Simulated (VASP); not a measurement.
A run of VASP 6.6.1 is set up as follows.

INCAR

```
SYSTEM = GaF
ALGO = Normal ; EDIFF = 1E-6
EDIFFG = -0.02 ; ENCUT = 600
IBRION = 2 ; ISIF = 3
ISMEAR = 0 ; IVDW = 12
LASPH = .True. ; LCHARG = .False.
LMIXTAU = .True. ; LREAL = .False.
LWAVE = .False. ; METAGGA = R2SCAN
NELM = 80 ; NSW = 40
PREC = Accurate ; SIGMA = 0.05
VDW_A1 = 0.49484001 ; VDW_A2 = 5.73083694
VDW_S6 = 1.0 ; VDW_S8 = 0.78981345
```

File KPOINTS:

```
k-points
0
Gamma
  9 9 9
  0 0 0
```

File POSCAR:

```
GaF
1.0
    0.0000000000      2.5769602800      2.5769602800
    2.5769602800      0.0000000000      2.5769602800
    2.5769602800      2.5769602800      0.0000000000
Ga F
1 1
Direct
    0.2500000000      0.2500000000      0.2500000000
    0.0000000000      0.0000000000      0.0000000000
```

Potentials or basis: VASP PAW PBE potentials, release 64 (Ga_d, F).

Run with:

```console
$ cat potpaw_PBE.64/Ga_d/POTCAR potpaw_PBE.64/F/POTCAR > POTCAR
$ mpirun -np 1 vasp_std > vasp.out
```

Q: Estimate the dispersion energy per atom.

A: -0.070 eV.

Q: What does it give for the band gap on the k mesh?

A: 2.44 eV, indirect (least direct gap 2.45 eV).

Q: Predict the relaxed cell.

A: a = 3.971 Å, b = 3.971 Å, c = 3.971 Å, α = 60.00°, β = 60.00°, γ = 60.00°.

Final structure:
```
CELL_PARAMETERS angstrom
0.00000 2.80797 2.80797
2.80797 0.00000 2.80797
2.80797 2.80797 0.00000
ATOMIC_POSITIONS crystal
Ga 0.25000 0.25000 0.25000
F 0.00000 0.00000 0.00000
```

Caveat: an odd mesh through Γ misses points on the zone boundary, where band edges often lie. r2SCAN opens gaps a little over a GGA but as a rule still falls short of measured ones.

Timing: the r2SCAN+D3(BJ) cell relaxation behind this (2 atoms in its input) took 4.9 min (wall time) on one MPI rank of Intel Xeon Platinum 8488C (Sapphire Rapids). The host was shared with other jobs, which can slow a run.
